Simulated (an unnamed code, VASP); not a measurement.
**One calculation of GdSeCl, two programs**

```
Gd Se Cl
1.0
     3.86885    0.00000    0.00000
    -1.93443    3.35052    0.00000
     0.00000    0.00000   32.00000
Gd Se Cl
1 1 1
Direct
  0.00000 0.00000 0.50201
  0.33333 0.66667 0.55287
  0.33333 0.66667 0.44512
```

Change from the starting cell: biaxial strain -0.020, atoms relaxed.

Alike in both runs: functional PBE; dispersion D3(BJ); k mesh 9 × 9 × 1; occupations gaussian, width 0.02 eV; collinear spin; Hubbard terms Gd f U = 6.0 eV.

The unnamed code relaxed the structure, and its values are those at the end. VASP's run is a single point on that final structure, the one shown.

|  | VASP | unnamed code |
| --- | --- | --- |
| version | VASP 6.6.1 | unnamed code |
| potentials or method | VASP PAW PBE potentials, release 64 (Gd, Se, Cl) | scalar-relativistic, plane waves, PAW |
| plane-wave cutoff (eV) | 520 | 420 |
| valence electrons in the cell | 31 | 41 |

```csv
,VASP,unnamed code,unnamed code less VASP
gap on the k mesh at the Fermi level (eV),2.02,2.01,-0.016
least direct gap on the mesh (eV),2.17,2.16,-0.012
rms of the force components (eV/Å),0.009,0.004,-0.0053
net moment per atom (μB),2.33,2.33,0.000
size of the moment on the site where the two differ most (μB),6.88,7.00,+0.123
```

Site moments also hang on the region over which each program counts them. The programs project onto different local orbitals, so the same U acts differently. The two sets of potentials don't hold the same shells in valence. The unnamed code warned: «stress_scf_threshold_loose».

Caveats: spin-orbit coupling is left out, which moves the levels of the heavy elements. The state reached can hang on the start; a lower one may exist.

How long it took:

|  | unnamed code | VASP |
| --- | --- | --- |
| wall time | 45 s | not given |
| run on | 4 threads | 1 core |
| processor | Arm Neoverse V1 | Intel Xeon Platinum 8488C (Sapphire Rapids) |
| launch command | `dft run input.yaml --threads 4 --pin off --max-ram 7168MiB --backend cpu --events-out ev --progress --plain --runs-dir out` | `mpirun -np 1 vasp_std > vasp.out` |

Each run was timed once on a host shared with other jobs, which can slow it. The unnamed code's time covers its whole relaxation, of 3 steps. The unnamed code was a development build. These times show the scale of the cost.
